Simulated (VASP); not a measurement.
Data:

```
CELL_PARAMETERS angstrom
      4.02161     0.00000     0.00000
      0.00000     4.02161     0.00000
      0.00000     0.00000     4.02161
ATOMIC_POSITIONS crystal
  K  0.00000 0.00000 0.00000
  Nb 0.50000 0.50000 0.50000
  O  0.50000 0.00000 0.50000
  O  0.00000 0.50000 0.50000
  O  0.50000 0.50000 0.00000
```

Method: PBEsol GGA, VASP's PBE PAW potentials (set 64) (plane waves; VASP). Numerical set-up: 400 eV cut-off, 6×6×6 Γ-centred mesh, Fermi-Dirac smearing of 0.020 eV, potentials K_sv Nb_sv O.

At this cut-off the stress carries a Pulay error, which pulls relaxed volumes low. Energy and stress use the plane-wave basis of the starting cell.

The ions, cell shape and volume are relaxed. What does this cell relax into?

```
CELL_PARAMETERS angstrom
      3.96136     0.00000     0.00000
      0.00000     3.96136     0.00000
      0.00000     0.00000     3.96136
ATOMIC_POSITIONS crystal
  K  0.00000 0.00000 0.00000
  Nb 0.50000 0.50000 0.50000
  O  0.50000 0.00000 0.50000
  O  0.00000 0.50000 0.50000
  O  0.50000 0.50000 0.00000
```
Space group Pm-3m (221), at a tolerance of 0.03 Å.

How do energy and volume change from the first to the last step?

The energy (σ→0) changes by -17.9 meV/atom and the volume by -4.4 %, in 4 ionic steps.

The structure is a typed KNbO3 crystal (Pm-3m). This run relaxes it. Symmetry was kept, so distortions that lower it aren't found. The run is one of a series of settings (EDIFFG = -0.01, IBRION = 2, ISIF = 3, NSW = 50 against the base run), some of them coarse on purpose.
